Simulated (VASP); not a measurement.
Input:

```
CELL_PARAMETERS angstrom
      0.00000     4.14136     4.14136
      4.14136     0.00000     4.14136
      4.14136     4.14136     0.00000
ATOMIC_POSITIONS crystal
  Rb 0.25000 0.25000 0.25000
  Rb 0.75000 0.75000 0.75000
  Te 0.00000 0.00000 0.00000
```

These are LDA (Ceperley-Alder, Perdew-Zunger), VASP's LDA PAW potentials (set 64) (plane waves; VASP 6.6.1) values and carry that method's errors. Numerical set-up: 530 eV cut-off, 4×4×4 Γ-centred mesh, Gaussian smearing of 0.050 eV, potentials Rb_sv Te.

Q: Give the elastic stiffness tensor with the ions relaxed (GPa, in the frame of the cell).

A: 
|  | xx | yy | zz | yz | xz | xy |
|---|---|---|---|---|---|---|
| xx | 23.2 | 10.7 | 10.7 | 0.0 | 0.0 | 0.0 |
| yy | 10.7 | 23.2 | 10.7 | 0.0 | 0.0 | 0.0 |
| zz | 10.7 | 10.7 | 23.2 | 0.0 | 0.0 | 0.0 |
| yz | 0.0 | 0.0 | 0.0 | 5.7 | 0.0 | 0.0 |
| xz | 0.0 | 0.0 | 0.0 | 0.0 | 5.7 | 0.0 |
| xy | 0.0 | 0.0 | 0.0 | 0.0 | 0.0 | 5.7 |

Q: Predict the Hill bulk modulus, Hill shear modulus, Young's modulus, Poisson's ratio.

A: 
```
Quantity              Result
------------------  --------
Hill bulk modulus   14.9 GPa
Hill shear modulus   5.9 GPa
Young's modulus     15.6 GPa
Poisson's ratio        0.325
```

The structure comes from a computed database's Rb2Te entry (Fm-3m); how it stands against other phases isn't given here. It was relaxed first, which changed the volume by -9 %.
